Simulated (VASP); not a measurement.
VASP runs on Ti (hcp) share one base input (PBE GGA, plane waves, VASP's PBE PAW potentials (set 64)) and change the settings named in each case.

File KPOINTS:
```
Automatic mesh
0
Gamma
12 12 7
0 0 0
```

### INCAR
```
ALGO = Normal
EDIFF = 1E-6
ENCUT = 400
GGA = PE
ISIF = 2
ISMEAR = 1
LASPH = .TRUE.
LCHARG = .FALSE.
LMAXMIX = 4
LREAL = .FALSE.
LWAVE = .FALSE.
NELM = 100
PREC = Accurate
SIGMA = 0.1
SYSTEM = Ti
```

File POSCAR:
```
Ti
4.5527490
  0.3333047792  -0.5720796380   0.0000000000
  0.3333047792   0.5720796380   0.0000000000
  0.0000000000   0.0000000000   1.0000000000
Ti
2
Cart
  0.3333047792   0.1906935941   0.2500000000
  0.3379370490  -0.1906935941   0.7500000000
```

POTCAR, in this order: Ti_sv (PBE.64 set). Program: vasp_std.

```tsv
change	E(σ→0) (eV/atom)	pressure (GPa)	−TS (eV)
base run	-7.8106	-4.32	0.0008
ISMEAR = 0, SIGMA = 0.5	?	?	?
SIGMA = 0.3	-7.8105	-4.41	0.0141
ISMEAR = 2, SIGMA = 0.02	-7.8104	-4.33	0.0000
ISMEAR = 0, SIGMA = 0.2	-7.8102	-4.26	-0.0459
SIGMA = 0.5	-7.8093	-4.58	0.0552
ISMEAR = -1	-7.8095	-4.19	-0.0806
ISMEAR = -5, SIGMA removed	-7.8111	-4.41	0.0000
ISMEAR = -4, SIGMA removed	-7.8018	-4.30	0.0000
```

### Question
Complete the blanks.

### Answer

- ISMEAR = 0, SIGMA = 0.5, E(σ→0) (eV/atom): -7.8019
- ISMEAR = 0, SIGMA = 0.5, pressure (GPa): -3.49
- ISMEAR = 0, SIGMA = 0.5, −TS (eV): -0.3474

Left out are runs that ran out of time, are held back, or changed the cell or the kind of run, fixed moments of cells without a moment, rows past the twelfth, gaps on odd meshes, pressures of charged cells and columns that move by less than the noise.

The compound is Ti in the hcp structure. The cell was not relaxed at this level, it is distorted from the ideal structure.
